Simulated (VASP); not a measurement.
A convergence study with VASP on ZnTe (zinc blende): a few settings are varied, all else stays as given below, so the limit is that of these other settings.

```
ZnTe
1.0
    0.00000     3.05000     3.05000
    3.05000     0.00000     3.05000
    3.05000     3.05000     0.00000
Zn Te
1 1
Direct
  0.00000   0.00000   0.00000
  0.25000   0.25000   0.25000
```

The numbers are results of PBE GGA, VASP's PBE PAW potentials (set 64) (plane waves; VASP), not measurements. The last row used: 550 eV cut-off, 14×14×14 Γ-centred mesh, second-order Methfessel-Paxton smearing of 0.40 eV, potentials Zn Te.

Gaps are read on the run's mesh, which can miss a band edge.

| setting | E (eV/atom) | pressure (GPa) | gap on the mesh (eV) | irreducible k-points |
|---|---|---|---|---|
| ISMEAR = -1, SIGMA = 0.01, 4×4×4 mesh | -2.5434 | 2.29 | 1.244 | 8 |
| ISMEAR = -1, SIGMA = 0.2, 4×4×4 mesh | (withheld) | (withheld) | 1.244 | 8 |
| ISMEAR = 0, SIGMA = 0.01, 4×4×4 mesh | -2.5434 | 2.29 | 1.244 | 8 |
| ISMEAR = 0, SIGMA = 0.2, 4×4×4 mesh | -2.5434 | 2.29 | 1.244 | 8 |
| ISMEAR = 1, SIGMA = 0.01, 4×4×4 mesh | -2.5434 | 2.29 | 1.244 | 8 |
| ISMEAR = 1, SIGMA = 0.2, 4×4×4 mesh | -2.5433 | 2.29 | 1.244 | 8 |
| ISMEAR = 2, SIGMA = 0.01, 4×4×4 mesh | -2.5434 | 2.29 | 1.244 | 8 |
| ISMEAR = 2, SIGMA = 0.2, 4×4×4 mesh | -2.5432 | 2.29 | 1.244 | 8 |
| ISMEAR = -1, SIGMA = 0.05, 8×8×8 mesh | -2.5870 | 1.92 | 1.255 | 29 |
| ISMEAR = -1, SIGMA = 0.2, 8×8×8 mesh | -2.5865 | 1.93 | 1.255 | 29 |
| ISMEAR = 0, SIGMA = 0.05, 8×8×8 mesh | -2.5870 | 1.92 | 1.255 | 29 |
| ISMEAR = 0, SIGMA = 0.2, 8×8×8 mesh | -2.5870 | 1.92 | 1.255 | 29 |
| ISMEAR = 1, SIGMA = 0.05, 8×8×8 mesh | -2.5870 | 1.92 | 1.255 | 29 |
| ISMEAR = 1, SIGMA = 0.2, 8×8×8 mesh | -2.5870 | 1.91 | 1.255 | 29 |
| ISMEAR = 2, SIGMA = 0.05, 8×8×8 mesh | -2.5870 | 1.92 | 1.255 | 29 |
| ISMEAR = 2, SIGMA = 0.2, 8×8×8 mesh | -2.5870 | 1.91 | 1.255 | 29 |
| ISMEAR = -1, SIGMA = 0.05, 14×14×14 mesh | -2.5876 | 1.92 | 1.256 | 104 |
| ISMEAR = -1, SIGMA = 0.4, 14×14×14 mesh | -2.5735 | 2.08 | 1.259 | 104 |
| ISMEAR = 0, SIGMA = 0.05, 14×14×14 mesh | -2.5876 | 1.92 | 1.256 | 104 |
| ISMEAR = 0, SIGMA = 0.4, 14×14×14 mesh | -2.5876 | 1.92 | 1.256 | 104 |
| ISMEAR = 1, SIGMA = 0.05, 14×14×14 mesh | -2.5876 | 1.92 | 1.256 | 104 |
| ISMEAR = 1, SIGMA = 0.4, 14×14×14 mesh | -2.5876 | 1.90 | 1.256 | 104 |
| ISMEAR = 2, SIGMA = 0.05, 14×14×14 mesh | -2.5876 | 1.92 | 1.256 | 104 |
| ISMEAR = 2, SIGMA = 0.4, 14×14×14 mesh | (withheld) | 1.91 | 1.256 | 104 |

Question: Some entries are withheld; supply them.

Answer: 
- ISMEAR = 2, SIGMA = 0.4, 14×14×14 mesh, E (eV/atom): -2.5875
- ISMEAR = -1, SIGMA = 0.2, 4×4×4 mesh, E (eV/atom): -2.5424
- ISMEAR = -1, SIGMA = 0.2, 4×4×4 mesh, pressure (GPa): 2.33

Left out are rungs that failed or repeat a setting and relaxations that didn't move; long series are thinned to 24 rows.

The compound is ZnTe in the zinc blende structure. The cell was not relaxed at this level.
